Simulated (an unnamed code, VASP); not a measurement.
**F (F2) in two plane-wave programs**

One calculation is typed for both programs; each brings its own data sets and cutoff. How far apart do they land? The structure shown is the end of the VASP relaxation below.

Method: plane waves, with VASP 6.6.1 beside it; single point at PBEsol, in the unnamed code.

## 1. Set-up

The cell holds 2 atoms: 2 F. Its edges and angles: a = 11.000 Å, b = 11.500 Å, c = 14.000 Å, α = 90.0°, β = 90.0°, γ = 90.0°. Vacuum lies along a, b and c.

Coordinates:

```cif
data_structure
_symmetry_space_group_name_H-M 'P 1'
_symmetry_Int_Tables_number 1
_cell_length_a 11.0000
_cell_length_b 11.5000
_cell_length_c 14.0000
_cell_angle_alpha 90.000
_cell_angle_beta 90.000
_cell_angle_gamma 90.000
_cell_volume 1771.00
loop_
_atom_site_label
_atom_site_type_symbol
_atom_site_fract_x
_atom_site_fract_y
_atom_site_fract_z
_atom_site_occupancy
F1 F 0.50000 0.50000 0.44970 1
F2 F 0.50000 0.50000 0.55030 1
```

## 2. VASP: relaxation, PBEsol

This run makes the geometry at which the two programs are then compared.

Lines of VASP's logs that name or quote its potential files are left out.

Contents of INCAR:

```
SYSTEM = F
PREC = Normal
ENCUT = 400
EDIFF = 1E-05
NELM = 120
ISMEAR = 0
SIGMA = 0.01
LREAL = Auto
ALGO = Fast
GGA = PS
NBANDS = 13
LORBIT = 11
LWAVE = .FALSE.
LCHARG = .FALSE.
IBRION = 2
NSW = 20
ISIF = 2
EDIFFG = -0.03
POTIM = 0.4
MAXMIX = 40
ISYM = 0
```

Contents of POSCAR:

```
F
1.0
   11.0000000000      0.0000000000      0.0000000000
    0.0000000000     11.5000000000      0.0000000000
    0.0000000000      0.0000000000     14.0000000000
F
2
Direct
    0.5000000000      0.5000000000      0.4496428600
    0.5000000000      0.5000000000      0.5503571400
```

Contents of KPOINTS:

```
Automatic mesh
0
Gamma
1 1 1
0 0 0
```

Potentials, in the order of the species: F (PBE family, release 64).

Started as:

```bash
export OMP_NUM_THREADS=5
mpirun -np 1 vasp_gam
```

Numbers of over 12 decimals in the logs are rounded to 6 here.

What it wrote:

```text
[banner, memory and clock lines left out]
running    1 mpi-ranks, on    1 nodes
 distrk:  each k-point on    1 cores,    1 groups
 distr:  one band on    1 cores,    1 groups
 Offloading initialized ...    1 GPUs detected
 POSCAR found type information on POSCAR F
 POSCAR found :  1 types and       2 ions
|                                                                             |
|               ----> ADVICE to this user running VASP <----                  |
|                                                                             |
|     You have a (more or less) 'small supercell' and for smaller cells       |
|     it is recommended to use the reciprocal-space projection scheme!        |
|     The real-space optimization is not efficient for small cells and it     |
|     is also less accurate ...                                               |
|     Therefore, set LREAL=.FALSE. in the INCAR file.                         |
|                                                                             |

|                                                                             |
|               ----> ADVICE to this user running VASP <----                  |
|                                                                             |
|     You enforced a specific xc type in the INCAR file but a different       |
|     [... a line on the potential file left out ...]
|     I HOPE YOU KNOW WHAT YOU ARE DOING!                                     |
|                                                                             |

 LDA part: xc-table for (Slater+PW92), standard interpolation
 POSCAR, INCAR and KPOINTS ok, starting setup
 FFT: planning ... GRIDC
 FFT: planning ... GRID_SOFT
 FFT: planning ... GRID
 WAVECAR not read
 entering main loop
       N       E                     dE             d eps       ncg     rms          rms(c)
DAV:   1     0.180213757937E+03    0.18021E+03   -0.28939E+03    34   0.481E+02
DAV:   2     0.729088593239E+02   -0.10730E+03   -0.10522E+03    39   0.103E+02
DAV:   3    -0.188950089678E+00   -0.73098E+02   -0.72421E+02    52   0.989E+01
DAV:   4    -0.473166936307E+01   -0.45427E+01   -0.45421E+01    34   0.329E+01
DAV:   5    -0.474172864684E+01   -0.10059E-01   -0.10059E-01    44   0.162E+00    0.796E+00
RMM:   6    -0.398475278503E+01    0.75698E+00   -0.26497E-01    26   0.443E+00    0.443E+00
RMM:   7    -0.381730972671E+01    0.16744E+00   -0.35640E-01    26   0.539E+00    0.509E-01
RMM:   8    -0.381352806328E+01    0.37817E-02   -0.19879E-02    26   0.134E+00    0.731E-02
RMM:   9    -0.381405045640E+01   -0.52239E-03   -0.16860E-03    26   0.362E-01    0.438E-02
RMM:  10    -0.381446305720E+01   -0.41260E-03   -0.32556E-04    26   0.157E-01    0.168E-02
RMM:  11    -0.381460636231E+01   -0.14331E-03   -0.58997E-05    25   0.577E-02    0.101E-02
RMM:  12    -0.381492889459E+01   -0.32253E-03   -0.89988E-05    25   0.670E-02    0.166E-02
RMM:  13    -0.381492636736E+01    0.25272E-05   -0.88406E-06    19   0.218E-02
   1 F= -.38149264E+01 E0= -.38149264E+01  d E =-.381493E+01
 curvature:   0.00 expect dE= 0.000E+00 dE for cont linesearch  0.000E+00
 trial: gam= 0.00000 g(F)=  0.244E-03 g(S)=  0.000E+00 ort = 0.000E+00 (trialstep = 0.100E+01)
 search vector abs. value=  0.244E-03
 bond charge predicted
       N       E                     dE             d eps       ncg     rms          rms(c)
DAV:   1    -0.381491470077E+01    0.14194E-04   -0.73695E-02    36   0.238E+00    0.872E-02
RMM:   2    -0.381475195594E+01    0.16274E-03   -0.77877E-04    26   0.252E-01    0.617E-02
RMM:   3    -0.381488979170E+01   -0.13784E-03   -0.36296E-04    26   0.165E-01    0.173E-02
RMM:   4    -0.381500407588E+01   -0.11428E-03   -0.35334E-05    25   0.484E-02    0.148E-02
RMM:   5    -0.381502471404E+01   -0.20638E-04   -0.51434E-06    19   0.183E-02    0.818E-03
RMM:   6    -0.381503300172E+01   -0.82877E-05   -0.10106E-05    19   0.247E-02
   2 F= -.38150330E+01 E0= -.38150330E+01  d E =-.106634E-03
 trial-energy change:   -0.000107  1 .order    0.000118   -0.000244    0.000480
 step:   0.3370(harm=  0.3370)  dis= 0.00073  next Energy=    -3.814968 (dE=-0.411E-04)
 bond charge predicted
       N       E                     dE             d eps       ncg     rms          rms(c)
DAV:   1    -0.381516760815E+01   -0.14289E-03   -0.32397E-02    26   0.158E+00    0.566E-02
RMM:   2    -0.381513350250E+01    0.34106E-04   -0.36565E-04    26   0.177E-01    0.809E-03
RMM:   3    -0.381516004014E+01   -0.26538E-04   -0.22999E-05    21   0.448E-02    0.186E-03
RMM:   4    -0.381517160627E+01   -0.11566E-04   -0.22109E-06    19   0.127E-02    0.475E-04
RMM:   5    -0.381518379676E+01   -0.12190E-04   -0.24828E-07    14   0.528E-03    0.427E-04
RMM:   6    -0.381518875874E+01   -0.49620E-05   -0.85303E-07    17   0.643E-03
   3 F= -.38151888E+01 E0= -.38151888E+01  d E =-.262391E-03
 curvature:  -0.17 expect dE=-0.170E-06 dE for cont linesearch -0.170E-06
 trial: gam=-0.06010 g(F)=  0.101E-05 g(S)=  0.000E+00 ort = 0.157E-04 (trialstep = 0.867E+00)
 search vector abs. value=  0.425E-08
 reached required accuracy - stopping structural energy minimisation
```

OUTCAR, selected parts (step 2):

```text
ion  position               nearest neighbor table
   1  0.500  0.500  0.450-   2 1.41
   2  0.500  0.500  0.550-   1 1.41

 Found      1 irreducible k-points:

   k-points           NKPTS =      1   k-points in BZ     NKDIM =      1   number of bands    NBANDS=     13

   dimension x,y,z NGX =    54 NGY =   56 NGZ =   70
   dimension x,y,z NGXF=   108 NGYF=  112 NGZF=  140

   ENCUT  =  400.0 eV  29.40 Ry    5.42 a.u.  17.94 18.75 22.83*2*pi/ulx,y,z

   NELECT =      14.0000    total number of electrons

 k-points in reciprocal lattice and weights: Automatic mesh
   0.00000000  0.00000000  0.00000000       1.000

 average (electrostatic) potential at core
       1 -87.8398       2 -87.8398

 E-fermi :  -9.2552

 k-point     1 :       0.0000    0.0000    0.0000
  band No.  band energies     occupation
    ...
      3     -15.4812      2.00000
      4     -12.7874      2.00000
      5     -12.7858      2.00000
      6      -9.3269      2.00000
      7      -9.3253      2.00000
      8      -5.8619      0.00000
      9      -0.2381      0.00000
     10       0.5223      0.00000
     11       0.6194      0.00000
     12       0.9462      0.00000
    ...

  Total       -2.9015693     -2.8341193     -1.8171673     -0.0000000     -0.0000016      0.0000033
  in kB       -2.6249737     -2.5639536     -1.6439437     -0.0000000     -0.0000015      0.0000030
  external PRESSURE =      -2.2776237 kB  Pullay stress =       0.0000000 kB

  energy-cutoff  :      400.00
  volume of cell :     1771.00
      direct lattice vectors                 reciprocal lattice vectors
    11.000000000  0.000000000  0.000000000     0.090909091  0.000000000  0.000000000
     0.000000000 11.500000000  0.000000000     0.000000000  0.086956522  0.000000000
     0.000000000  0.000000000 14.000000000     0.000000000  0.000000000  0.071428571

 POSITION                                       TOTAL-FORCE (eV/Angst)
 -----------------------------------------------------------------------------------
      5.50000      5.75000      6.29573        -0.000003      0.000002      0.003612
      5.50000      5.75000      7.70427         0.000003     -0.000002     -0.003612
 -----------------------------------------------------------------------------------
    total drift:                               -0.000000      0.000001     -0.000013

  FREE ENERGIE OF THE ION-ELECTRON SYSTEM (eV)
  ---------------------------------------------------
  free  energy   TOTEN  =        -3.8151887587 eV

  energy  without entropy=       -3.8151887587  energy(sigma->0) =       -3.81518876

 reached required accuracy - stopping structural energy minimisation

 total charge
# of ion       s       p       d       tot
------------------------------------------
    1        1.799   4.135   0.000   5.934
    2        1.799   4.135   0.000   5.934
--------------------------------------------------
tot          3.597   8.271   0.000  11.868
```

## 3. The unnamed code: single point, PBEsol

The unnamed code runs on its default PAW (the set named soft_2) files.

The same cell, functional, mesh and smearing now go to the unnamed code, which takes its cutoff from its data sets.

Contents of input.yaml:

```yaml
crystal:
  lattice:
    - [11.0, 0.0, 0.0]
    - [0.0, 11.5, 0.0]
    - [0.0, 0.0, 14.0]
  atoms:
    - { symbol: F, position: [0.49999991, 0.50000004, 0.44969511] }
    - { symbol: F, position: [0.50000009, 0.49999996, 0.55030489] }
hamiltonian:
  xc: pbesol
  pseudopotentials: { kind: paw }
kpoints:
  mp_grid: { grid: [1, 1, 1] }
scf:
  occupations: { method: gaussian, width: 0.01 }
  n_extra_bands: 4
output:
  forces: true
  eigenvalues: true
```

Started as:

```bash
dft run input.yaml --threads 8 --pin off --max-ram 36864MiB --backend cpu --events-out ev --progress --plain --runs-dir out
```

What it wrote:

```text
Warning: the atoms were moved onto the symmetric positions of the space group found under crystal.symmetry.tolerance 1.0e-5 (fractional; no operation is sought that the atoms, as they stand in a round, miss by more than twice it, and no atom is moved by as much as it), and the run uses the moved positions. Before a round's move an operation carried an atom to 2.18e-6 Å from where it should land, the largest such dist [...]
scf.n_extra_bands = 4 over 7 filled bands (N_el = 14.0): the run solves 11 bands
Engine: dft, aarch64-unknown-linux-gnu
Pseudopotentials: kind: paw
Pseudopotential: F, paw, valence charge 7, recommended cutoff 420 eV (normal), F.paw
Functional definition: PBEsol
  exchange = pbesol_x
  correlation = pbesol_c
Crystal: 2 atoms, lattice volume = 1771.000 Å³
Basis set: ecut = 420 eV, 34701 PW (Γ), exchange–correlation on 150×160×192 points (8 copies of the dense FFT grid, shifted against one another)
Bands: 11, of which v1, the nominal top of the filled ones, is band 7 counted from 1 (6 counted from 0)
Symmetry: 8 space group operations
Space group: Pmmm (ITA 47), of the structure as read, at distance tolerance 1.2e-4 Å
k-points: 1
Non-local potential: F, projectors of the file, l = 0: 2, l = 1: 2, l = 2: 1
PAW form: soft (Blöchl's): semilocal exchange-correlation on the pseudo side does not see the compensation charge
PAW frozen core: F, regenerated for the run's functional, and the local potential with it (the file was generated under x = pbe(κ = 0.804, μ = 0.219515), c = pbe(β = 0.066725))
PAW one-centre angular grid: F, 110 points (default); XC on 64 Gauss nodes
Initial density: superposition of atomic densities (neutral atoms: chi_scale 0, normalization atom), corrected by the library's trained network
Initial wavefunctions: pseudopotential atomic-orbital guess
Functional: x = pbesol(κ = 0.804, μ = 0.123457), c = pbesol(β = 0.046)
SCF iter   1: F=—  HF=-1595.286482 eV  |F-HF|=—  |Δ(HF+E_count)|=         —  Δρ=1.02e-3  dr2=7.27e-3  ethr=1.77e-3  ⟨swp⟩=5.0  Hψ=70  notcnv=0
preconditioner: auto → Resta (q_TF=auto, 1.218 Å⁻¹)  ε∞=1.1  [insulator: Δε(μ)=3.594 eV  Ē_g=10.576 eV  σ=0.010 eV  W_gap=1.00  n_scr=52 (ndim 8)  ℏωp=2.8 eV  f_vac=0.958  D(μ)=0.00/eV (n_scr^D=0)  ε∞_Penn≈1.1  vacuum switching on, ρ_ref=8.1e-3 e/Å³]
SCF iter   2: F=—  HF=-1595.284396 eV  |F-HF|=—  |Δ(HF+E_count)|=   2.09e-3  Δρ=1.48e-4  dr2=1.33e-4  ethr=5.19e-5  ⟨swp⟩=3.0  Hψ=40  notcnv=0
SCF iter   3: F=—  HF=-1595.284652 eV  |F-HF|=—  |Δ(HF+E_count)|=   2.56e-4  Δρ=8.35e-5  dr2=2.68e-5  ethr=9.52e-7  ⟨swp⟩=5.0  Hψ=25  notcnv=0
SCF iter   4: F=—  HF=-1595.284793 eV  |F-HF|=—  |Δ(HF+E_count)|=   1.41e-4  Δρ=7.83e-6  dr2=3.20e-7  ethr=1.91e-7  ⟨swp⟩=5.0  Hψ=27  notcnv=0
iter 5 did not close the SCF: its close was put off for the readings that it lacked (scf_convergence_deferred on its scf_iter line)
SCF iter   5: F=-1595.284799 eV  HF=-1595.284798 eV  |F-HF|=2.68e-7  |Δ(HF+E_count)|=   5.80e-6  Δρ=1.49e-6  dr2=6.82e-9  ethr=2.29e-9  ⟨swp⟩=2.0  Hψ=20  notcnv=0
SCF iter   6: F=-1595.284799 eV  HF=-1595.284799 eV  |F-HF|=4.26e-10  |Δ(HF+E_count)|=   2.68e-7  Δρ=1.20e-7  dr2=8.55e-11  ethr=4.87e-11  ⟨swp⟩=6.0  Hψ=54  notcnv=0
SCF 1 converged in 6 iterations: F = -1595.284799 eV  dr2 = 8.55e-11
  greatest PAW one-centre occupation: 0.938 electrons in one spin orbital (limit 2), on the F atom at site 1 (counted from 0), in its partial waves of l = 0
SCF converged after 6 iterations
Free energy (F): -1595.284799 eV
Harris-Foulkes:  -1595.284799 eV  (|F-HF|=4.26e-10)
Internal energy: -1595.284799 eV  (E = F + TS)
E sigma→0 (E₀):  -1595.284799 eV
Fermi energy:    -7.467264 eV
--- Per-component energies (eV) ---
  E_band       = -241.310381
  E_kinetic    = 403.096376
  E_local      = -3102.416790  (includes V_loc(G=0)·N_el)
  E_nonlocal   = 147.503488
  E_hartree    = 1318.194248
  E_xc         = -153.564421
  E_vxc        = -197.775122  (∫ρ·V_xc dr)
  E_paw        = -384.504902  (= ΣΔE_a)
  E_vpaw       = -128.111217  (= ΣTr[D̂ρ^β])
  E_aug_tail   = 0.004004  (compensation charges beyond the density's cutoff)
  E_ewald      = 176.318312
  E_core_change = 0.084885  (= ΣΔE_core)
  E_smearing   = -0.000000  (= −TS)
  E_closure    = -0.000000  (closes the sum)
  Σ components = -1595.284799   (vs F -1595.284799, Δ=0.00e0)
--- Forces (eV/Å), atoms counted from 1 ---
  atom   1  F      0.00000000     0.00000000     0.38026817
  atom   2  F      0.00000000     0.00000000    -0.38026817
  max |Σ_I F_I| component: 0.00e0 eV/Å
--- Band table (eV) ---
  k-point 0: bands = [... 3 lower, -12.7262, -12.7261, -9.2651, -9.2649, -5.6696, -0.1837, 0.6059, 0.6545]
```

Wall time 0.9 s (8 threads of Arm Neoverse V1, shared host); peak memory 0.84 GiB.

The column dr2 measures how far the density is from self-consistency, as an energy; F and HF (Harris–Foulkes) agree once it is small.

## 4. Side by side

Known differences besides the PAW data sets themselves: the cutoff is 420 eV in the unnamed code and 400 eV in VASP (PREC = Normal, projectors in real space); the unnamed code makes its cores anew for this functional, VASP keeps those of its PBE data sets; VASP leaves aspherical gradient terms in its spheres out (LASPH is not set), the unnamed code keeps them. Total energies have different zeros and are not compared.

Compared:

| quantity | unnamed code | VASP | difference |
| --- | --- | --- | --- |
| gap on the k mesh (eV) | 3.595 | 3.463 | +0.132 |

At this near-relaxed geometry the largest component of a force difference is 377 meV/Å.

## 5. What moves the difference

The difference is large enough to ask for its cause, so further runs change the set-up of one program at a time, as the table lists.

| run | r.m.s. force difference (meV/Å) |
| --- | --- |
| as above | 217 |
| cores kept as stored, as VASP does, whose cores stay as stored | 211 |
| unnamed code's larger PAW set (cutoff 1300 eV) | 244 |
| norm-conserving potentials (cutoff 1143 eV) | 211 |

Wall times of the further runs, in the table's order: the unnamed code 1.1 s, the unnamed code 4.1 s and the unnamed code 4.1 s, on 8 threads of Arm Neoverse V1, shared host.

## 6. What came out

| Quantity | Value |
| --- | --- |
| r.m.s. force difference (single point, PBEsol) | 217 meV/Å |
| difference in gap on the k mesh (single point, PBEsol) | 0.13 eV |

**Reading.** The r.m.s. force difference is 217 meV/Å (single point, PBEsol), beyond the 12 meV/Å picked in this series as the mark of a large difference. Also far apart in the single point, PBEsol pair: the difference in gap on the k mesh, 0.13 eV. For single point, PBEsol: no further run halves the r.m.s. force difference; only the unnamed code's side was varied, and the unnamed code's runs with other potentials lie closer to each other than to VASP, which for this quantity points to VASP's side; this was not tested here. Differences of this kind measure data sets and numerical settings, not the functional's error against experiment.

[Lines on the potential files, build, host, timing and source positions are cut from VASP's logs without a mark.]

[Logs are printed without paths, hosts, clocks, repeated set-up lines and the standing remarks that a program may print on its own settings, such as how far it seeks lower states.]

[Hosts, paths, dates, database ids (printed as entryN), source tags and the programs' standing remarks are cut or masked in the printed files.]
